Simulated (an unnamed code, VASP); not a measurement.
# Cross-check of ReCl2 between VASP and the unnamed code, part 2 of 2

Wanted: the spread between two codes on one cell, functional and k mesh. Of the first pair: The structure shown is the start of the unnamed-code relaxation below; VASP solves that cell, so the two are compared at the walk's first step.

VASP 6.6.1 and the unnamed code.

So far: The starting structure; the unnamed code: relaxation, LDA; VASP: single point, LDA, start cell, pair 1.

**3. VASP: single point, LDA, start cell, pair 1 (continued)**

Level of this step: LDA, no spin polarisation; plane waves and PAW (Re, Cl) (VASP).

Numbers of over 12 decimals in the logs are rounded to 6 here.

OUTCAR, selected parts (step 3):

```text
ion  position               nearest neighbor table
   1  0.000  0.000  0.318-   3 2.68   3 2.68   3 2.68   2 2.68   2 2.68   2 2.68
   2  0.333  0.667  0.370-   1 2.68   1 2.68   1 2.68
   3  0.667  0.333  0.266-   1 2.68   1 2.68   1 2.68

  LATTYP: Found a hexagonal cell.
 ALAT       =     3.7520000000
 C/A-ratio  =     8.0255237207

 Subroutine GETGRP returns: Found 12 space group operations
 (whereof  6 operations were pure point group operations)

The static configuration has the point symmetry C_3v.
 The point group associated with its full space group is D_3d.

 Found      7 irreducible k-points:

   k-points           NKPTS =      7   k-points in BZ     NKDIM =      7   number of bands    NBANDS=     16

   dimension x,y,z NGX =    28 NGY =   28 NGZ =  224
   dimension x,y,z NGXF=    56 NGYF=   56 NGZF=  448

   ENCUT  =  520.0 eV  38.22 Ry    6.18 a.u.   6.98  6.98 55.99*2*pi/ulx,y,z

   NELECT =      21.0000    total number of electrons

 k-points in reciprocal lattice and weights: Automatic mesh
   0.00000000  0.00000000  0.00000000       0.028
   0.16666667  0.00000000  0.00000000       0.167
   0.33333333  0.00000000  0.00000000       0.167
   0.50000000  0.00000000  0.00000000       0.083
   0.16666667  0.16666667  0.00000000       0.167
   0.33333333  0.16666667  0.00000000       0.333
   0.33333333  0.33333333  0.00000000       0.056

 dipolmoment           0.000000      0.000000     -0.000004 electrons x Angstroem

 average (electrostatic) potential at core
       1 -50.9728       2-104.3894       3-104.3894

 E-fermi :  -2.9983

 k-point     1 :       0.0000    0.0000    0.0000
  band No.  band energies     occupation
    ...
      7      -7.0019      2.00000
      8      -7.0019      2.00000
      9      -3.9859      2.00000
     10      -3.9859      2.00000
     11      -3.9098      2.00000
     12      -2.4430      0.00000
     13      -2.4430      0.00000
     14      -1.9501      0.00000
     15       0.4432      0.00000
     16       1.4238      0.00000

 k-point     2 :       0.1667    0.0000    0.0000
  band No.  band energies     occupation
    ...
      7      -7.3764      2.00000
      8      -7.2375      2.00000
      9      -4.1471      2.00000
     10      -3.6685      2.00000
     11      -3.5817      2.00000
     12      -2.6074      0.00000
     13      -2.4151      0.00000
     14      -1.2372      0.00000
     15       1.2699      0.00000
     16       1.7110      0.00000

 k-point     3 :       0.3333    0.0000    0.0000
  band No.  band energies     occupation
    ...
      7      -7.6584      2.00000
      8      -7.5311      2.00000
      9      -4.4796      2.00000
     10      -3.1708      1.99964
     11      -3.1138      1.99381
     12      -2.2553      0.00000
     13      -2.2258      0.00000
     14      -0.3968      0.00000
     15       1.3753      0.00000
     16       2.6301      0.00000

  Total       -9.7117054     -9.7117035     -7.9338313      0.0000000      0.0000000      0.0000000
  in kB      -42.3851398    -42.3851315    -34.6259011      0.0000000      0.0000000      0.0000000
  external PRESSURE =     -39.7987241 kB  Pullay stress =       0.0000000 kB

  energy-cutoff  :      520.00
  volume of cell :      367.11
      direct lattice vectors                 reciprocal lattice vectors
     3.752000000  0.000000000  0.000000000     0.266524520  0.153878018  0.000000000
    -1.876000000  3.249327000  0.000000000     0.000000000  0.307756037  0.000000000
     0.000000000  0.000000000 30.111765000     0.000000000  0.000000000  0.033209611

 POSITION                                       TOTAL-FORCE (eV/Angst)
 -----------------------------------------------------------------------------------
      0.00000      0.00000      9.57794         0.000000      0.000000      0.000000
     -0.00000      2.16622     11.15588        -0.000000      0.000000     -2.504315
      1.87600      1.08311      8.00000         0.000000      0.000000      2.504315
 -----------------------------------------------------------------------------------
    total drift:                               -0.000000     -0.000000     -0.001294

  FREE ENERGIE OF THE ION-ELECTRON SYSTEM (eV)
  ---------------------------------------------------
  free  energy   TOTEN  =       -15.7640614233 eV

  energy  without entropy=      -15.7598636053  energy(sigma->0) =      -15.76196251

 vacuum level on the upper side and lower side of the slab         1.601         1.601

 total charge
# of ion       s       p       d       tot
------------------------------------------
    1        0.294   0.222   4.739   5.255
    2        1.595   3.382   0.000   4.977
    3        1.595   3.382   0.000   4.977
--------------------------------------------------
tot          3.484   6.986   4.739  15.209

[... 3 further parts left out ...]
```

This run has no spin polarisation, so a moment on Re, if there is one, isn't seen. Its electron count is odd, so without a moment it is a metal by construction. The data set Re keeps the semicore shell frozen, which is cheaper and a little less accurate.

**4. Side by side**

Known differences besides the potentials themselves: the two LDA forms differ slightly; the unnamed code cuts the interaction across the vacuum, VASP repeats the sheet with a dipole correction (LDIPOL); the data sets hold 29 valence electrons in the unnamed code (on its default PAW (the set named soft_2) files) and 21 in VASP; the cutoff is 420 eV in the unnamed code and 520 eV in VASP; VASP's log shows a relativistic correction to its local exchange, the unnamed code's none. Total energies have different zeros and are not compared.

Forces (eV/Å; atoms numbered as in POSCAR):

| atom | unnamed code x, y, z | VASP x, y, z |
| --- | --- | --- |
| Re1 | 0.000, 0.000, 0.000 | 0.000, 0.000, 0.000 |
| Cl2 | 0.000, 0.000, -2.528 | 0.000, 0.000, -2.504 |
| Cl3 | 0.000, 0.000, 2.528 | 0.000, 0.000, 2.504 |

The forces differ by 11 meV/Å r.m.s., which is 0.9 % of the r.m.s. force of 1.181 eV/Å (both taken over all components). Where the cell holds vacuum, a pressure given here is an average over it and none of the material.

**5. The unnamed code: relaxation, LDA**

This run makes the geometry at which the two programs are then compared.

The structure compared here is the end of the unnamed-code relaxation.

This is the run of step 2 again, met here at its other cell.

**6. VASP: single point, LDA, relaxed cell, pair 2**

The same cell, functional (in two slightly different forms), mesh and smearing now go to VASP, with its own data sets.

INCAR reads:

```
SYSTEM = ReCl2
PREC = Accurate
ENCUT = 520
EDIFF = 1E-06
NELM = 120
ISMEAR = -1
SIGMA = 0.02
LREAL = .FALSE.
ALGO = Normal
GGA = CA
NBANDS = 16
LASPH = .TRUE.
LORBIT = 11
LWAVE = .FALSE.
LCHARG = .FALSE.
ISIF = 2
LDIPOL = .TRUE.
IDIPOL = 3
DIPOL = 0.5 0.5 0.318
LVHAR = .TRUE.
GGA_COMPAT = .FALSE.
NELMDL = -8
```

POSCAR reads:

```
ReCl2
1.0
    3.5949622480      0.0000000000      0.0000000000
   -1.7974811240      3.1133286324      0.0000000000
    0.0000000000      0.0000000000     30.1117650994
Re Cl
1 2
Direct
    0.0000000000      0.0000000000      0.3180797022
    0.3333333333      0.6666666667      0.3563615235
    0.6666666667      0.3333333333      0.2797978809
```

KPOINTS reads:

```
Automatic mesh
0
Gamma
6 6 1
0 0 0
```

Potentials, in the order of the species: Re and Cl (LDA family, release 64).

The run is started by

```bash
> mpirun -np 1 vasp_std
```

The log of the run:

```text
[... set-up lines as in an earlier step ...]
 entering main loop
       N       E                     dE             d eps       ncg     rms          rms(c)
DAV:   1     0.215071337057E+03    0.21507E+03   -0.61702E+03   224   0.897E+02
DAV:   2     0.174035327250E+02   -0.19767E+03   -0.18996E+03   432   0.317E+02
DAV:   3    -0.152183906131E+02   -0.32622E+02   -0.32098E+02   320   0.103E+02
DAV:   4    -0.177439639576E+02   -0.25256E+01   -0.25193E+01   360   0.478E+01
[...]
DAV:  23    -0.174419740038E+02   -0.39034E-05   -0.17317E-07   264   0.323E-03    0.159E-03
DAV:  24    -0.174419794405E+02   -0.54367E-05   -0.19749E-07   240   0.443E-03    0.142E-03
DAV:  25    -0.174419802206E+02   -0.78015E-06   -0.39161E-08   264   0.206E-03
   1 F= -.17441980E+02 E0= -.17437324E+02  d E =-.931183E-02
```

OUTCAR, selected parts (step 6):

```text
  Total        0.5359590      0.5359590      0.3101690      0.0000000     -0.0000000      0.0000000
  in kB        2.5479252      2.5479252      1.4745294      0.0000000     -0.0000000      0.0000000
  external PRESSURE =       2.1901266 kB  Pullay stress =       0.0000000 kB

 POSITION                                       TOTAL-FORCE (eV/Angst)
 -----------------------------------------------------------------------------------
      0.00000      0.00000      9.57794         0.000000      0.000000      0.000000
     -0.00000      2.07555     10.73067        -0.000000     -0.000000      0.149585
      1.79748      1.03778      8.42521         0.000000      0.000000     -0.149585
 -----------------------------------------------------------------------------------
    total drift:                                0.000000     -0.000000      0.000058

  FREE ENERGIE OF THE ION-ELECTRON SYSTEM (eV)
  ---------------------------------------------------
  free  energy   TOTEN  =       -17.4419802206 eV

  energy  without entropy=      -17.4326683869  energy(sigma->0) =      -17.43732430

[... 1 part as in an earlier step ...]

[... 2 further parts left out ...]
[key lines of the parts left out:]
E-fermi :  -2.5093
```

**7. Comparison**

What differs besides the data sets and the points named for the pairs above, as far as they apply: the data sets hold 29 valence electrons in the unnamed code (on its default PAW (the set named soft_2) files) and 21 in VASP. Total energies have different zeros and are not compared.

Forces (eV/Å; atoms numbered as in POSCAR):

| atom | unnamed code x, y, z | VASP x, y, z |
| --- | --- | --- |
| Re1 | 0.000, 0.000, 0.000 | 0.000, 0.000, 0.000 |
| Cl2 | 0.000, 0.000, 0.000 | 0.000, 0.000, 0.150 |
| Cl3 | 0.000, 0.000, 0.000 | 0.000, 0.000, -0.150 |

The forces differ by 71 meV/Å r.m.s., where the r.m.s. force is 0.000 eV/Å in the unnamed code and 0.071 eV/Å in VASP: the atoms lie near their places of rest in the unnamed code, so a percentage would say little (all taken over all components). Where the cell holds vacuum, a pressure given here is an average over it and none of the material.

**8. Further runs**

Further runs change the set-up of one program: the unnamed code's method, potentials or start, or VASP's data sets, cutoff or form of LDA. The table gives that difference for each run.

| run | r.m.s. force difference (meV/Å) |
| --- | --- |
| as above | 71 |
| VASP with the data sets Re_sv_GW and Cl and a cutoff of 420 eV | 29 |

**9. Summary of results**

```
r.m.s. force difference (single point, LDA, start cell, pair 1)   : 0.93 % of the r.m.s. force
r.m.s. force difference (single point, LDA, relaxed cell, pair 2) : 71 meV/Å
```

**Reading.** The r.m.s. force difference is 71 meV/Å (single point, LDA, relaxed cell, pair 2), beyond the 12 meV/Å picked in this series as the mark of a large difference. The data sets hold unlike numbers of valence electrons (29 in the unnamed code and 21 in VASP), so part of the differences may come from the potentials. Single point, LDA, relaxed cell, pair 2, VASP with the data sets Re_sv_GW and Cl and a cutoff of 420 eV: r.m.s. force difference goes from 71 to 29 meV/Å. How closely two codes agree says nothing of how well the functional describes the real material.

[Lines on the potential files, build, host, timing and source positions are cut from VASP's logs without a mark.]

[Logs are printed without paths, hosts, clocks, repeated set-up lines and the standing remarks that a program may print on its own settings, such as how far it seeks lower states.]

[Hosts, paths, dates, database ids (printed as entryN), source tags and the programs' standing remarks are cut or masked in the printed files.]

[VASP runs that did not converge can be left out without a line of their own.]
